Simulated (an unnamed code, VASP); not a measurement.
## CuF: VASP beside the unnamed code

File INCAR:

```
SYSTEM = CuF
ALGO = Normal
EDIFF = 1E-6
ENCUT = 520
GGA = PE
ISIF = 2
ISMEAR = -1
LASPH = .TRUE.
LCHARG = .FALSE.
LREAL = .FALSE.
LWAVE = .FALSE.
NBANDS = 16
NELM = 80
PREC = Accurate
SIGMA = 0.02
```

Contents of KPOINTS:

```
k-points
0
G
  6 6 6
  0 0 0
```

The input POSCAR:

```
CuF
1.0
    2.7384616894      0.0000000000      0.0000000000
    0.0000000000      2.7384616894      0.0000000000
    0.0000000000      0.0000000000      2.7384616894
Cu F
1 1
Direct
    0.0000000000      0.0000000000      0.0000000000
    0.5000000000      0.5000000000      0.5000000000
```

Input for the unnamed code:

```yaml
crystal:
  lattice:
    - [2.7384616894, 0.0, 0.0]
    - [0.0, 2.7384616894, 0.0]
    - [0.0, 0.0, 2.7384616894]
  atoms:
    - { symbol: Cu, position: [0.0, 0.0, 0.0] }
    - { symbol: F, position: [0.5, 0.5, 0.5] }
kpoints:
  mp_grid: { grid: [6, 6, 6] }
hamiltonian:
  xc: pbe
scf:
  occupations: { method: fermi_dirac, width: 0.02 }
  n_extra_bands: 4
output:
  forces: true
  stress: true
  eigenvalues: true
```

The cell was built by a generator and needn't be a form met in nature.

Alike in both runs: task single point; functional PBE; k mesh 6 × 6 × 6; occupations fermi-dirac, width 0.02 eV; no spin polarisation.

```csv
,VASP,unnamed code
version,VASP 6.6.1,unnamed code
potentials or method,"VASP PAW PBE potentials, release 64 (Cu, F)","plane waves, PAW"
plane-wave cutoff (eV),520,420
valence electrons in the cell,18,26
```

|  | VASP | unnamed code | unnamed code less VASP |
| --- | --- | --- | --- |
| pressure (GPa) | 6.5 | 6.7 | +0.19 |

The two sets of potentials don't hold the same shells in valence.

Caveats: the k mesh is coarse (spacing up to 0.38 Å⁻¹), so the values aren't converged; the run has no spin polarisation; semilocal functionals often make such compounds metallic where correlation or magnetic order opens a gap, which also shifts bond lengths.

Time and hardware:

- unnamed code: 0.59 s of wall time on 4 threads of an Arm Neoverse N1, started by `dft run input.yaml --threads 4 --pin off --max-ram 3686MiB --backend cpu --events-out ev --progress --plain --runs-dir out`.

Each run was timed once on a host shared with other jobs, which can slow it. A time includes anything else that the run computed. The unnamed code was a development build.
